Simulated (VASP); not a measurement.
# A VASP study of W (Tungsten) (PBE): structure first, properties next, part 2 of 5

What structure and properties does PBE give W (Tungsten), and how near are they to the measured ones? The start is a cell from a database of measured crystal structures.

VASP 6.6.1, plane waves and PAW; the level of theory is named at each step.

So far. Step 2 (Relaxing cell and atoms (PBE)): It ends with forces that vanish by symmetry and a pressure of 0.00 GPa. The volume lies +0.6 % from that of the database's start. Step 3 (Single point with fields (PBE)): In this run the pressure is 0.01 GPa, small enough to go on; single stress components reach 0.01 GPa.

**4. Band structure (PBE)**

Level of this step: PBE; plane waves and PAW (W) (VASP).

The mesh alone shows little of the dispersion and can miss band extrema, so KPOINTS_OPT adds a path through the symmetry points after the self-consistent cycle.

Input file INCAR:

```
SYSTEM = W
PREC = Accurate
ENCUT = 400
EDIFF = 1E-06
NELM = 100
ISMEAR = 1
SIGMA = 0.2
LREAL = .FALSE.
ALGO = Normal
GGA = PE
NBANDS = 14
LORBIT = 11
LWAVE = .FALSE.
LCHARG = .FALSE.
KPAR = 2
```

Input file POSCAR:

```
W
1.0
   -1.5853068471      1.5853068471      1.5853068471
    1.5853068471     -1.5853068471      1.5853068471
    1.5853068471      1.5853068471     -1.5853068471
W
1
Direct
    0.0000000000      0.0000000000      0.0000000000
```

Input file KPOINTS:

```
Automatic mesh
0
Gamma
9 9 9
0 0 0
```

Input file KPOINTS_OPT:

```
Line mode
16
Line-mode
Reciprocal
  0.00000000   0.00000000   0.00000000 GAMMA
  0.50000000  -0.50000000   0.50000000 H

  0.50000000  -0.50000000   0.50000000 H
  0.00000000   0.00000000   0.50000000 N

  0.00000000   0.00000000   0.50000000 N
  0.00000000   0.00000000   0.00000000 GAMMA

  0.00000000   0.00000000   0.00000000 GAMMA
  0.25000000   0.25000000   0.25000000 P

  0.25000000   0.25000000   0.25000000 P
  0.50000000  -0.50000000   0.50000000 H

  0.25000000   0.25000000   0.25000000 P
  0.00000000   0.00000000   0.50000000 N
```

The projector-augmented-wave data sets are W (PBE family, release 64).

Launch:

```bash
$ mpirun -np 2 vasp_std
```

The program printed:

```text
[... set-up lines as in an earlier step ...]
 entering main loop
       N       E                     dE             d eps       ncg     rms          rms(c)
DAV:   1     0.720635513462E+01    0.72064E+01   -0.23456E+03   988   0.293E+02
DAV:   2    -0.133839331915E+02   -0.20590E+02   -0.19542E+02  1214   0.912E+01
DAV:   3    -0.137167683235E+02   -0.33284E+00   -0.33228E+00  1328   0.887E+00
DAV:   4    -0.137172852828E+02   -0.51696E-03   -0.51694E-03  1262   0.445E-01
DAV:   5    -0.137172869055E+02   -0.16226E-05   -0.16224E-05  1316   0.206E-02    0.204E+01
DAV:   6    -0.132258726230E+02    0.49141E+00   -0.24454E-01  1348   0.248E+00    0.995E+00
DAV:   7    -0.130318882538E+02    0.19398E+00   -0.34118E-01  1358   0.272E+00    0.378E-01
DAV:   8    -0.130314142340E+02    0.47402E-03   -0.70774E-03  1160   0.380E-01    0.208E-01
DAV:   9    -0.130309972632E+02    0.41697E-03   -0.33306E-04  1360   0.617E-02    0.947E-02
DAV:  10    -0.130309909376E+02    0.63256E-05   -0.47389E-05  1312   0.374E-02    0.212E-02
DAV:  11    -0.130309890129E+02    0.19247E-05   -0.17611E-06  1182   0.988E-03    0.535E-03
DAV:  12    -0.130309887380E+02    0.27486E-06   -0.17277E-08   718   0.825E-04
   1 F= -.13030989E+02 E0= -.13029160E+02  d E =-.548516E-02
 Start KPOINTS_OPT (optional k-point list driver)
k-point batch [1-35\96]
       N       E                     dE             ncg
DAV:   1     0.171848862884E+04   -0.64095E+04      988
DAV:   2     0.101474771444E+04   -0.70374E+03     1208
DAV:   3     0.100473867077E+04   -0.10009E+02     1316
DAV:   4     0.100472375421E+04   -0.14917E-01     1178
DAV:   5     0.100472368830E+04   -0.65914E-04     1286
DAV:   6     0.100472368776E+04   -0.53947E-06     1250
[...]
k-point batch [71-96\96]
       N       E                     dE             ncg
DAV:   1     0.376060075178E+04   -0.57149E+04      752
DAV:   2     0.323042225965E+04   -0.53018E+03      896
DAV:   3     0.322222834145E+04   -0.81939E+01      968
DAV:   4     0.322221451368E+04   -0.13828E-01      878
DAV:   5     0.322221445092E+04   -0.62754E-04      950
DAV:   6     0.322221445052E+04   -0.40478E-06      878
```

Elapsed: 5.6 s, on 2 MPI ranks of AMD EPYC 7R43, shared host; peak memory 0.18 GiB; 9.9 s of CPU time.

OUTCAR, selected parts (step 4):

```text
The static configuration has the point symmetry O_h .

 Found     35 irreducible k-points:

   k-points           NKPTS =     35   k-points in BZ     NKDIM =     35   number of bands    NBANDS=     14

   NELECT =       6.0000    total number of electrons

 E-fermi :   7.8179

 k-point     2 :       0.1111    0.0000    0.0000
  band No.  band energies     occupation
      1      -1.2605      2.00000
      2       6.1866      2.00000
      3       6.4219      2.00000
      4       7.0952      2.00000
      5       9.5174     -0.00000
      6       9.9822     -0.00000
      7      23.4011      0.00000
      8      23.9578      0.00000
      9      24.2247      0.00000
    ...

 k-point     5 :       0.4444    0.0000    0.0000
  band No.  band energies     occupation
      1       1.5473      2.00000
      2       4.2724      2.00000
      3       7.9765      0.02358
      4       9.9371     -0.00000
      5      10.7621     -0.00000
      6      13.4016      0.00000
      7      19.1654      0.00000
    ...

  Total        0.0006057      0.0006057      0.0006057     -0.0000000     -0.0000000      0.0000000
  in kB        0.0608922      0.0608922      0.0608922     -0.0000000     -0.0000000      0.0000000
  external PRESSURE =       0.0608922 kB  Pullay stress =       0.0000000 kB

 POSITION                                       TOTAL-FORCE (eV/Angst)
 -----------------------------------------------------------------------------------
      0.00000      0.00000      0.00000         0.000000      0.000000      0.000000
 -----------------------------------------------------------------------------------
    total drift:                                0.000000     -0.000000      0.000000

  FREE ENERGIE OF THE ION-ELECTRON SYSTEM (eV)
  ---------------------------------------------------
  free  energy   TOTEN  =       -13.0309887380 eV

  energy  without entropy=      -13.0255035785  energy(sigma->0) =      -13.02916035

[... 13 parts as in an earlier step ...]
```

Spin-orbit coupling is off here; it can split and shift levels that hold much weight on W by tenths of an eV or more.

This step gave:

- bands: 14
- pressure: 0.006089 GPa

The electronic bands at the labelled points (eV, zero at the Fermi level; # counts the bands kept in this run):

```csv
point,#1,#2,#3,#4,#5,#6
Γ,-9.64,-1.29,-1.29,-1.29,2.15,2.15
0.47 of the way,-5.65,-2.45,-0.78,-0.78,0.99,3.40
H,-5.84,-5.84,5.02,5.02,5.02,8.27
0.47 of the way,-4.88,-3.99,-0.37,0.24,5.44,7.37
N,-6.28,-3.60,0.62,2.04,3.00,5.99
0.47 of the way,-7.05,-2.70,-1.91,1.60,1.81,2.39
Γ,-9.64,-1.29,-1.29,-1.29,2.15,2.15
0.47 of the way,-6.49,-2.84,-2.84,2.13,2.13,3.10
P,-3.03,-3.03,-3.03,3.17,3.17,6.62
0.53 of the way,-3.74,-3.74,-3.00,2.83,2.83,8.96
H,-5.84,-5.84,5.02,5.02,5.02,8.27
jump to P,-3.03,-3.03,-3.03,3.17,3.17,6.62
0.53 of the way,-5.06,-3.65,-0.98,2.50,3.07,8.23
N,-6.28,-3.60,0.62,2.04,3.00,5.99
```

The electronic bands as a text plot (rows in eV, shown from -8.0 to 1.9 only):

```
    1.7 | *    * *          *    * **
    1.3 |                         *
    0.8 |  *  *         *  *             *
    0.4 |    *          * *  *    *                     *       *
    0.0 |   *   *        *    *    *                           *
   -0.4 |   *  *            *  *        *
   -0.8 |  *  *                     *  *               *      *
   -1.2 |*****           *          ***
   -1.6 |    *             *    * ***  **                    *
   -2.0 |                 *      ***     *            *     *
   -2.4 |     *           *               *       **
   -2.9 |                  *     *             ***  *      *
   -3.3 |      *         *  *  **          ***** *   *     *
   -3.7 |       *            **              *       *      *****
   -4.1 |                                         * * *
   -4.5 |       *       *                          *   *     *
   -4.9 |      * *      **                  *           *
   -5.3 |         **  **  *                                   *
   -5.7 |     *    ****    *               *             **    *
   -6.1 |                   ****                                *
   -6.6 |    *                  *
   -7.0 |                        *
   -7.4 |                                 *
   -7.8 |                         *      *
         Γ           H       N        Γ         P        H|P    N
```

There is no gap at this level.

**5. Density of states (PBE)**

Here the states are counted by energy and projected on the atoms. The mesh is finer than in the run before.

Changes to INCAR since step 4:

```diff
@@ -5,3 +5,3 @@
 NELM = 100
-ISMEAR = 1
+ISMEAR = -5
 SIGMA = 0.2
@@ -15 +15,2 @@
 KPAR = 2
+NEDOS = 2001
```

POSCAR is that of step 4.

Input file KPOINTS:

```
Automatic mesh
0
Gamma
13 13 13
0 0 0
```

Launch:

```bash
$ mpirun -np 2 vasp_std
```

The program printed:

```text
[... set-up lines as in an earlier step ...]
 entering main loop
       N       E                     dE             d eps       ncg     rms          rms(c)
DAV:   1     0.689325619121E+01    0.68933E+01   -0.23590E+03  2384   0.293E+02
DAV:   2    -0.133859626977E+02   -0.20279E+02   -0.19466E+02  3030   0.921E+01
DAV:   3    -0.137023344837E+02   -0.31637E+00   -0.31627E+00  3132   0.865E+00
DAV:   4    -0.137028406364E+02   -0.50615E-03   -0.50647E-03  3018   0.441E-01
DAV:   5    -0.137028422702E+02   -0.16338E-05   -0.16346E-05  3204   0.212E-02    0.204E+01
DAV:   6    -0.132126327167E+02    0.49021E+00   -0.24354E-01  3318   0.248E+00    0.995E+00
DAV:   7    -0.130195063245E+02    0.19313E+00   -0.33870E-01  3320   0.272E+00    0.373E-01
DAV:   8    -0.130185859297E+02    0.92039E-03   -0.59992E-03  2770   0.363E-01    0.158E-01
DAV:   9    -0.130184345397E+02    0.15139E-03   -0.26249E-04  3270   0.556E-02    0.566E-02
DAV:  10    -0.130184054627E+02    0.29077E-04   -0.26479E-05  3098   0.295E-02    0.262E-02
DAV:  11    -0.130184062189E+02   -0.75623E-06   -0.93151E-07  2610   0.751E-03
   1 F= -.13018406E+02 E0= -.13018406E+02  d E =0.000000E+00
 -----------------------------------------------------------------------------
|                                                                             |
|           W    W    AA    RRRRR   N    N  II  N    N   GGGG   !!!           |
|           W    W   A  A   R    R  NN   N  II  NN   N  G    G  !!!           |
|           W    W  A    A  R    R  N N  N  II  N N  N  G       !!!           |
|           W WW W  AAAAAA  RRRRR   N  N N  II  N  N N  G  GGG   !            |
|           WW  WW  A    A  R   R   N   NN  II  N   NN  G    G                |
|           W    W  A    A  R    R  N    N  II  N    N   GGGG   !!!           |
|                                                                             |
|     Tetrahedron method does not include variations of the Fermi             |
|     occupations, so forces and stress will be inaccurate. We suggest        |
|     using a different smearing scheme ISMEAR = 1 or 2 for metals in         |
|     relaxations.                                                            |
|                                                                             |
 -----------------------------------------------------------------------------
```

The job ended after 7 s (2 MPI ranks; peak memory 0.2 GiB; 13 s of CPU time).

OUTCAR, selected parts (step 5):

```text
   k-points           NKPTS =     84   k-points in BZ     NKDIM =     84   number of bands    NBANDS=     14

   NELECT =       6.0000    total number of electrons

 E-fermi :   7.7969

 k-point     1 :       0.0000    0.0000    0.0000
  band No.  band energies     occupation
      1      -1.8246      2.00000
      2       6.5158      2.00000
      3       6.5158      2.00000
      4       6.5158      2.00000
      5       9.9588      0.00000
      6       9.9588      0.00000
      7      22.9709      0.00000
      8      22.9709      0.00000
      9      22.9709      0.00000
    ...

  Total        0.0612885      0.0612885      0.0612885     -0.0000000      0.0000000      0.0000000
  in kB        6.1615438      6.1615438      6.1615438     -0.0000000      0.0000000      0.0000000
  external PRESSURE =       6.1615438 kB  Pullay stress =       0.0000000 kB

 POSITION                                       TOTAL-FORCE (eV/Angst)
 -----------------------------------------------------------------------------------
      0.00000      0.00000      0.00000         0.000000     -0.000000      0.000000
 -----------------------------------------------------------------------------------
    total drift:                                0.000000      0.000000      0.000000

  FREE ENERGIE OF THE ION-ELECTRON SYSTEM (eV)
  ---------------------------------------------------
  free  energy   TOTEN  =       -13.0184062189 eV

  energy  without entropy=      -13.0184062189  energy(sigma->0) =      -13.01840622

[... 6 parts as in an earlier step ...]

[... 10 further parts left out ...]
```

With tetrahedra the forces and stress of a metal are not exact derivatives of the energy.

This step gave:

```yaml
scf_cycles: 11
irreducible_k_points: 84
free_energy_toten: -13.02 eV
fermi_energy: 7.797 eV
pressure: 0.6162 GPa
dos_at_the_fermi_level_one_point_of_the_energy_grid: 0.3681 states/eV/cell
```

The density of states has structure finer than the step of the table below, so its rows give means over 0.5 eV, whole bins alone (the curve runs from -11.8 to 7.99 eV). Peaks (eV: height): total -4.77: 1.23, -3.26: 2.75, -2.00: 2.13, 3.04: 3.92; W d -4.63: 0.846, -3.26: 2.33, -2.00: 1.57, 3.04: 3.65; W p -4.63: 0.114, -3.26: 0.276, -2.04: 0.355, 3.04: 0.084; W s -6.04: 0.282, -2.00: 0.0524, 3.04: 0.0955.

States under -11.8 eV and over 8.0 eV are left out. Density of states against energy, zero at the Fermi level; means over each step; values in states/eV/cell:

```
energy (eV)    total      W d      W p      W s
      -10.0        0        0        0        0
       -9.5  0.00917        0   1.8e-4  0.00772
       -9.0   0.0425   1.8e-4  0.00180   0.0346
       -8.5   0.0656  0.00110  0.00457   0.0509
       -8.0   0.0901  0.00314  0.00841   0.0663
       -7.5    0.118  0.00795   0.0136   0.0811
       -7.0    0.160   0.0185   0.0206    0.100
       -6.5    0.242   0.0518   0.0313    0.131
       -6.0    0.607    0.276   0.0511    0.229
       -5.5    0.776    0.437   0.0646    0.207
       -5.0     1.04    0.677   0.0883    0.181
       -4.5    0.938    0.657   0.0853    0.112
       -4.0    0.375    0.278   0.0407   0.0204
       -3.5     1.31     1.13    0.114  0.00675
       -3.0     1.50     1.27    0.130   0.0111
       -2.5     1.08    0.836    0.146   0.0238
       -2.0     1.75     1.29    0.289   0.0421
       -1.5     1.00    0.744    0.169   0.0220
       -1.0    0.416    0.257    0.105   0.0125
       -0.5    0.337    0.225   0.0743  0.00708
        0.0    0.389    0.305   0.0492  0.00546
        0.5    0.695    0.588   0.0414   0.0171
        1.0    0.875    0.755   0.0425   0.0185
        1.5     1.07    0.951   0.0409   0.0163
        2.0     1.18     1.07   0.0395   0.0186
        2.5     1.19     1.10   0.0300   0.0137
        3.0     2.02     1.87   0.0523   0.0408
        3.5    0.914    0.766   0.0718   0.0414
        4.0    0.646    0.515   0.0712   0.0309
        4.5    0.505    0.399   0.0613   0.0206
        5.0    0.374    0.292   0.0497   0.0147
        5.5    0.287    0.214   0.0448   0.0136
        6.0    0.344    0.253   0.0599   0.0144
        6.5    0.311    0.206   0.0718   0.0151
        7.0    0.308    0.178   0.0799   0.0286
        7.5    0.336    0.167   0.0867   0.0534
```

The finer mesh and the other smearing move the Fermi level by -0.02 eV from the 9×9×9 run, a small shift, which tests the Fermi level alone. Of the states within 0.3 eV of the Fermi level, the largest shares in the PAW spheres are W d 78 % and W p 13 %. The rest lies in smaller channels or between the spheres.

**6. Volume scan with PBE, volume scale 0.94**

An equation of state needs energies on both sides of the minimum, all on one mesh and cutoff.

Input file INCAR:

```
SYSTEM = W
PREC = Accurate
ENCUT = 400
EDIFF = 1E-06
NELM = 100
ISMEAR = 1
SIGMA = 0.2
LREAL = .FALSE.
ALGO = Normal
GGA = PE
NBANDS = 9
LORBIT = 11
LWAVE = .FALSE.
LCHARG = .FALSE.
KPAR = 2
ISIF = 2
```

Input file POSCAR:

```
W
1.0
   -1.5529445655      1.5529445655      1.5529445655
    1.5529445655     -1.5529445655      1.5529445655
    1.5529445655      1.5529445655     -1.5529445655
W
1
Direct
    0.0000000000      0.0000000000      0.0000000000
```

Input file KPOINTS:

```
Automatic mesh
0
Gamma
9 9 9
0 0 0
```

Launch:

```bash
$ mpirun -np 2 vasp_std
```

The program printed:

```text
[... set-up lines as in an earlier step ...]
 entering main loop
       N       E                     dE             d eps       ncg     rms          rms(c)
DAV:   1     0.483418730904E+01    0.48342E+01   -0.25863E+03   630   0.465E+02
DAV:   2    -0.133207324334E+02   -0.18155E+02   -0.17068E+02   769   0.122E+02
DAV:   3    -0.135948722653E+02   -0.27414E+00   -0.27358E+00   754   0.117E+01
DAV:   4    -0.135954475392E+02   -0.57527E-03   -0.57524E-03   725   0.592E-01
DAV:   5    -0.135954485699E+02   -0.10307E-05   -0.10300E-05   753   0.209E-02    0.225E+01
DAV:   6    -0.131527782336E+02    0.44267E+00   -0.27602E-01   699   0.344E+00    0.115E+01
DAV:   7    -0.129692139103E+02    0.18356E+00   -0.36643E-01   733   0.381E+00    0.257E-01
DAV:   8    -0.129677807499E+02    0.14332E-02   -0.21189E-03   708   0.350E-01    0.120E-01
DAV:   9    -0.129676760754E+02    0.10467E-03   -0.13559E-04   725   0.564E-02    0.165E-02
DAV:  10    -0.129676784321E+02   -0.23567E-05   -0.88835E-06   750   0.209E-02    0.156E-02
DAV:  11    -0.129676776969E+02    0.73519E-06   -0.20137E-07   369   0.513E-03
   1 F= -.12967678E+02 E0= -.12965853E+02  d E =-.547401E-02
```

It took 2.4 s on 2 MPI ranks; peak memory 0.17 GiB.

OUTCAR, selected parts (step 6):

```text
   ENCUT  =  400.0 eV  29.40 Ry    5.42 a.u.   4.39  4.39  4.39*2*pi/ulx,y,z

   NELECT =       6.0000    total number of electrons

 E-fermi :   8.5086

 k-point     1 :       0.0000    0.0000    0.0000
  band No.  band energies     occupation
      1      -1.4746      2.00000
      2       7.1207      2.00000
      3       7.1207      2.00000
      4       7.1207      2.00000
      5      10.8239     -0.00000
      6      10.8239     -0.00000
      7      23.8675      0.00000
      8      23.8675      0.00000
      9      23.8675      0.00000

  Total        2.0832113      2.0832113      2.0832113     -0.0000000      0.0000000      0.0000000
  in kB      222.8004426    222.8004426    222.8004426     -0.0000000      0.0000000      0.0000000
  external PRESSURE =     222.8004426 kB  Pullay stress =       0.0000000 kB

 POSITION                                       TOTAL-FORCE (eV/Angst)
 -----------------------------------------------------------------------------------
      0.00000      0.00000      0.00000         0.000000      0.000000     -0.000000
 -----------------------------------------------------------------------------------
    total drift:                                0.000000     -0.000000      0.000000

  FREE ENERGIE OF THE ION-ELECTRON SYSTEM (eV)
  ---------------------------------------------------
  free  energy   TOTEN  =       -12.9676776969 eV

  energy  without entropy=      -12.9622036880  energy(sigma->0) =      -12.96585303

[... 4 parts as in an earlier step ...]

[... 12 further parts left out ...]
```

The scan keeps the cell's shape and the fractional positions fixed.

Numbers from this step:

- bands: 9
- irreducible k-points: 35
- free energy (TOTEN): -12.97 eV
- energy at zero smearing: -12.97 eV
- Fermi energy: 8.509 eV
- pressure: 22.28 GPa

The pressure here is 22.28 GPa.

(Continued in part 3 of 5.)

[Lines on the potential files, build, host, timing and source positions are cut from VASP's logs without a mark.]

[Logs are printed without paths, hosts, clocks, repeated set-up lines and the standing remarks that a program may print on its own settings, such as how far it seeks lower states.]

[Hosts, paths, dates, database ids (printed as entryN), source tags and the programs' standing remarks are cut or masked in the printed files.]

[A measured line is paired with the nearest computed mode of its activity, which favours agreement.]

[In band tables of VASP the shares of atoms and orbitals are scaled to a sum of 1 inside the atoms' spheres.]
